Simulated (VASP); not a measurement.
Calculation: PBE GGA, VASP's PBE PAW potentials (set 64) (plane waves; VASP).

VASP input:

File POSCAR:
```
Mg2Sn
1.0
  0.0000000000   3.2850440000   3.3297310000
  3.3127550000   0.0000000000   3.3297310000
  3.3127550000   3.2850440000   0.0000000000
Mg Sn
2 1
direct
  0.2500000000   0.2500000000   0.2500000000
  0.7500000000   0.7500000000   0.7500000000
 -0.0134900000   0.0134900000   0.0134900000
```

**INCAR**
```
ALGO=Normal
EDIFF=1E-6
ENCUT=400
GGA=PE
ISIF=2
ISMEAR=0
LASPH=.TRUE.
LCHARG=.FALSE.
LMAXMIX=4
LREAL=.FALSE.
LWAVE=.FALSE.
NELM=100
PREC=Accurate
SIGMA=0.05
SYSTEM=Mg2Sn
```

File KPOINTS:
```
Automatic mesh
0
G
 5 5 5
```

POTCAR, in this order: Mg Sn_d (PBE.64 set). Program: vasp_std.

Output

File OUTCAR:
```
 ion  position               nearest neighbor table
   1  0.250  0.250  0.250-   3 2.82   3 2.82   3 2.92   3 2.92   2 3.29   2 3.29   2 3.31   2 3.31
                             2 3.33   2 3.33
   2  0.750  0.750  0.750-   3 2.82   3 2.82   3 2.92   3 2.92   1 3.29   1 3.29   1 3.31   1 3.31
                             1 3.33   1 3.33
   3  0.987  0.013  0.013-   2 2.82   2 2.82   1 2.82   1 2.82   2 2.92   2 2.92   1 2.92   1 2.92
  LATTYP: Found a face centered orthorhombic cell.
 ALAT       =     6.5700880000
 B/A-ratio  =     1.0084355035
 C/A-ratio  =     1.0136031664
 Subroutine PRICEL returns:
 Original cell was already a primitive cell.
 Subroutine GETGRP returns: Found  4 space group operations
The static configuration has the point symmetry C_2v.
The dynamic configuration has the point symmetry C_2v.
 Subroutine INISYM returns: Found  4 space group operations
 Subroutine IBZKPT returns following result:
 Found     27 irreducible k-points:

 Following reciprocal coordinates:
            Coordinates               Weight
  0.000000  0.000000  0.000000      1.000000
  0.200000 -0.000000 -0.000000      8.000000
  0.400000 -0.000000 -0.000000      8.000000
  0.200000  0.200000  0.000000      2.000000
...
```

File OSZICAR:
```
       N       E                     dE             d eps       ncg     rms          rms(c)
DAV:   1     0.849120836691E+02    0.84912E+02   -0.75714E+03   707   0.126E+03
DAV:   2    -0.909415797200E+00   -0.85821E+02   -0.83935E+02   727   0.292E+02
DAV:   3    -0.741045195222E+01   -0.65010E+01   -0.64598E+01   887   0.816E+01
DAV:   4    -0.756107429491E+01   -0.15062E+00   -0.15060E+00   848   0.137E+01
DAV:   5    -0.756693307806E+01   -0.58588E-02   -0.58587E-02   986   0.247E+00    0.345E+00
DAV:   6    -0.732702058194E+01    0.23991E+00   -0.25184E-01   857   0.227E+00    0.198E+00
DAV:   7    -0.725884921810E+01    0.68171E-01   -0.22980E-01   852   0.331E+00    0.477E-01
DAV:   8    -0.726011685701E+01   -0.12676E-02   -0.18184E-02   837   0.173E+00    0.188E-01
DAV:   9    -0.726032236348E+01   -0.20551E-03   -0.22496E-03   902   0.475E-01    0.688E-02
DAV:  10    -0.726028665276E+01    0.35711E-04   -0.28358E-04   757   0.120E-01    0.129E-02
DAV:  11    -0.726030068458E+01   -0.14032E-04   -0.57861E-05   833   0.754E-02    0.123E-02
DAV:  12    -0.726030016493E+01    0.51965E-06   -0.39054E-06   862   0.238E-02
   1 F= -.72603002E+01 E0= -.72597704E+01  d E =-.105951E-02
```

### OUTCAR
```
------------------------ aborting loop because EDIFF is reached ----------------------------------------
  FORCE on cell =-STRESS in cart. coord.  units (eV):
  Direction    XX          YY          ZZ          XY          YZ          ZX
  --------------------------------------------------------------------------------------
  Total        1.9438560      2.0365932      1.9104328      0.0000000      0.0000000      0.0000000
  in kB       42.9739238     45.0241183     42.2350183      0.0000000      0.0000000      0.0000000
  external PRESSURE =      43.4110201 kB  Pullay stress =       0.0000000 kB
  volume of cell :       72.47
      direct lattice vectors                 reciprocal lattice vectors
     0.000000000  3.285044000  3.329731000    -0.150931777  0.152204963  0.150162280
     3.312755000  0.000000000  3.329731000     0.150931777 -0.152204963  0.150162280
     3.312755000  3.285044000  0.000000000     0.150931777  0.152204963 -0.150162280
  FREE ENERGIE OF THE ION-ELECTRON SYSTEM (eV)
  ---------------------------------------------------
  free  energy   TOTEN  =        -7.2603001649 eV

  energy  without entropy=       -7.2592406543  energy(sigma->0) =       -7.25977041
```
(Selected blocks of OUTCAR.)

OUTCAR:
```
 val. band max:        4.7651943828   @ k =   0.0000   0.0000   0.0000

 cond. band min:       4.7800498465   @ k =   0.0000   0.0000   0.0000


 Fermi energy:         4.7678014528

 k-point     1 :       0.0000    0.0000    0.0000
  band No.  band energies     occupation
      1     -16.2182      2.00000
      2     -16.2172      2.00000
      3     -16.2167      2.00000
      4     -16.1715      2.00000
      5     -16.1713      2.00000
      6      -4.6504      2.00000
      7       4.7271      1.75005
      8       4.7652      1.05878
      9       4.7800      0.72901
     10       6.5502      0.00000
     11       6.9748      0.00000
     12       7.0041      0.00000
     13       7.0427      0.00000

 k-point     2 :       0.2000   -0.0000   -0.0000
  band No.  band energies     occupation
      1     -16.2174      2.00000
      2     -16.2160      2.00000
      3     -16.2154      2.00000
      4     -16.1713      2.00000
      5     -16.1710      2.00000
      6      -4.3098      2.00000
      7       2.3971      2.00000
      8       4.3295      2.00000
      9       4.3799      2.00000
     10       6.2260      0.00000
     11       7.5036      0.00000
     12       7.5173      0.00000
     13       8.9392      0.00000

 k-point     3 :       0.4000   -0.0000   -0.0000
  band No.  band energies     occupation
      1     -16.2167      2.00000
      2     -16.2138      2.00000
      3     -16.2131      2.00000
      4     -16.1709      2.00000
      5     -16.1704      2.00000
      6      -3.4910      2.00000
      7       0.1220      2.00000
      8       3.9104      2.00000
      9       3.9856      2.00000
     10       5.7260      0.00000
     11       7.0773      0.00000
     12       7.1506      0.00000
     13       8.9340      0.00000

 k-point     4 :       0.2000    0.2000    0.0000
  band No.  band energies     occupation
      1     -16.2187      2.00000
      2     -16.2151      2.00000
      3     -16.2138      2.00000
...
```

Unless said otherwise, spin-orbit coupling is left out, though it shifts the bands of the heavy elements here.

The compound is Mg2Sn in the antifluorite structure. The cell was not relaxed at this level, atoms are displaced from their ideal sites. The k-mesh is coarse (spacing up to 0.33 per Å, 2π included), so the numbers may not be converged in it.
